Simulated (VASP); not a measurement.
Method: PBEsol GGA, VASP's PBE PAW potentials (set 64) (plane waves; VASP 6.6.1).

VASP input:

File KPOINTS:
```
Automatic mesh
0
Gamma
4 4 4
0 0 0
```

POSCAR:
```
Nb3Ga
1
    5.1887870000     0.0000000000     0.0000000000
    0.0000000000     5.1887870000     0.0000000000
    0.0000000000     0.0000000000     5.1887870000
Nb Ga
6 2
Direct
  0.2500000000   0.0000000000   0.5000000000
  0.5000000000   0.7500000000   0.0000000000
  0.7500000000   0.0000000000   0.5000000000
  0.5000000000   0.2500000000   0.0000000000
  0.0000000000   0.5000000000   0.7500000000
  0.0000000000   0.5000000000   0.2500000000
  0.0000000000   0.0000000000   0.0000000000
  0.5000000000   0.5000000000   0.5000000000
```

### INCAR
```
# general
SYSTEM  = Nb3Ga
PREC    = Accurate
ENCUT   = 300
LREAL   = F
LASPH   = T   # aspherical one-centre terms

# electronic loop
EDIFF   = 1E-6   # SCF stop (eV)
NELM    = 100   # most electronic steps
ALGO    = Normal
LMAXMIX = 4

# smearing
ISMEAR  = -1
SIGMA   = 0.1   # width (eV)

# functional
GGA     = PS

# ions
ISIF    = 2

# output
LWAVE   = F
LCHARG  = F
```

POTCAR, in this order: Nb_sv Ga_d (PBE.64 set). Program: vasp_std.

Output of the run:

OSZICAR:
```
       N       E                     dE             d eps       ncg     rms          rms(c)
DAV:   1     0.123642180863E+04    0.12364E+04   -0.38208E+04  1430   0.171E+03
DAV:   2     0.103309840958E+03   -0.11331E+04   -0.11055E+04  1326   0.641E+02
DAV:   3    -0.565433490057E+02   -0.15985E+03   -0.15343E+03  1696   0.191E+02
DAV:   4    -0.760773224216E+02   -0.19534E+02   -0.18996E+02  1944   0.578E+01
DAV:   5    -0.776165096575E+02   -0.15392E+01   -0.15290E+01  2216   0.143E+01    0.189E+01
DAV:   6    -0.744339013986E+02    0.31826E+01   -0.88959E+00  1696   0.144E+01    0.628E+00
DAV:   7    -0.741313983014E+02    0.30250E+00   -0.21297E+00  1960   0.683E+00    0.247E+00
DAV:   8    -0.741210037093E+02    0.10395E-01   -0.17869E-01  1754   0.186E+00    0.795E-01
DAV:   9    -0.741198922951E+02    0.11114E-02   -0.33898E-02  1760   0.923E-01    0.314E-01
DAV:  10    -0.741199641006E+02   -0.71805E-04   -0.59282E-03  1938   0.364E-01    0.385E-02
DAV:  11    -0.741199460764E+02    0.18024E-04   -0.62846E-04  1952   0.118E-01    0.185E-02
DAV:  12    -0.741199434039E+02    0.26726E-05   -0.47503E-05  1944   0.255E-02    0.464E-03
DAV:  13    -0.741199430244E+02    0.37951E-06   -0.51581E-06  1288   0.103E-02
   1 F= -.74119943E+02 E0= -.73936123E+02  d E =-.367640E+00
```

File OUTCAR:
```
------------------------ aborting loop because EDIFF is reached ----------------------------------------
  FORCE on cell =-STRESS in cart. coord.  units (eV):
  Direction    XX          YY          ZZ          XY          YZ          ZX
  --------------------------------------------------------------------------------------
  Total       -6.5830109     -6.5830109     -6.5830109      0.0000000     -0.0000000      0.0000000
  in kB      -75.4983791    -75.4983791    -75.4983791      0.0000000     -0.0000000      0.0000000
  external PRESSURE =     -75.4983791 kB  Pullay stress =       0.0000000 kB
  volume of cell :      139.70
      direct lattice vectors                 reciprocal lattice vectors
     5.188787000  0.000000000  0.000000000     0.192723270  0.000000000  0.000000000
     0.000000000  5.188787000  0.000000000     0.000000000  0.192723270  0.000000000
     0.000000000  0.000000000  5.188787000     0.000000000  0.000000000  0.192723270
 POSITION                                       TOTAL-FORCE (eV/Angst)
 -----------------------------------------------------------------------------------
      1.29720      0.00000      2.59439         0.000000     -0.000000     -0.000000
      2.59439      3.89159      0.00000         0.000000     -0.000000      0.000000
      3.89159      0.00000      2.59439        -0.000000     -0.000000     -0.000000
      2.59439      1.29720      0.00000        -0.000000      0.000000     -0.000000
      0.00000      2.59439      3.89159        -0.000000     -0.000000     -0.000000
      0.00000      2.59439      1.29720         0.000000      0.000000      0.000000
      0.00000      0.00000      0.00000         0.000000      0.000000     -0.000000
      2.59439      2.59439      2.59439         0.000000      0.000000     -0.000000
 -----------------------------------------------------------------------------------
    total drift:                                0.000000      0.000000      0.000000
  FREE ENERGIE OF THE ION-ELECTRON SYSTEM (eV)
  ---------------------------------------------------
  free  energy   TOTEN  =       -74.1199430244 eV

  energy  without entropy=      -73.7523028309  energy(sigma->0) =      -73.93612293
```
(Selected blocks of OUTCAR.)

**OUTCAR**
```
 val. band max:       10.1280984090   @ k =   0.2500   0.2500   0.0000

 cond. band min:      10.1409131985   @ k =   0.5000   0.2500   0.0000


 Fermi energy:        10.1361689069

 k-point     1 :       0.0000    0.0000    0.0000
  band No.  band energies     occupation
      1     -44.3878      2.00000
      2     -44.2955      2.00000
      3     -44.2955      2.00000
      4     -44.0252      2.00000
      5     -44.0252      2.00000
      6     -44.0252      2.00000
      7     -21.5014      2.00000
      8     -21.5014      2.00000
      9     -21.3248      2.00000
     10     -20.6218      2.00000
     11     -20.6218      2.00000
     12     -20.6218      2.00000
     13     -20.1953      2.00000
     14     -20.1953      2.00000
     15     -20.1953      2.00000
     16     -20.1725      2.00000
     17     -20.1725      2.00000
     18     -20.1725      2.00000
     19     -20.0625      2.00000
     20     -20.0625      2.00000
     21     -20.0625      2.00000
     22     -19.4266      2.00000
     23     -19.4266      2.00000
     24     -19.4266      2.00000
     25      -3.9114      2.00000
     26      -3.9114      2.00000
     27      -3.8980      2.00000
     28      -3.8980      2.00000
     29      -3.8828      2.00000
     30      -3.8828      2.00000
     31      -3.8828      2.00000
     32      -3.8741      2.00000
     33      -3.8741      2.00000
     34      -3.8741      2.00000
     35       1.8733      2.00000
     36       3.6198      2.00000
     37       6.7526      2.00000
     38       6.7526      2.00000
     39       6.7526      2.00000
     40       7.2302      2.00000
     41       7.2302      2.00000
     42       7.3274      2.00000
     43       7.3274      2.00000
     44       7.3274      2.00000
     45       7.6696      2.00000
     46       8.6712      2.00000
     47       8.6712      2.00000
     48       8.6712      2.00000
     49       8.8254      2.00000
     50       9.6851      1.97827
     51       9.6851      1.97827
...
```

At this cut-off the stress carries a Pulay error, which pulls relaxed volumes low.

The structure comes from a measured Nb3Ga entry of the Crystallography Open Database, whose conditions weren't checked, but the cell was scaled, so its lattice constant and pressure aren't those of the measured crystal. The cell was not relaxed at this level. Nb3Ga is a metal here: the small gap between the printed band edges comes from the coarse k-mesh. The k-mesh is coarse (spacing up to 0.30 per Å, 2π included), so the numbers may not be converged in it. The run is one of a series of settings (KPOINTS 4×4×4 Γ-centred mesh against the base run), some of them coarse on purpose.
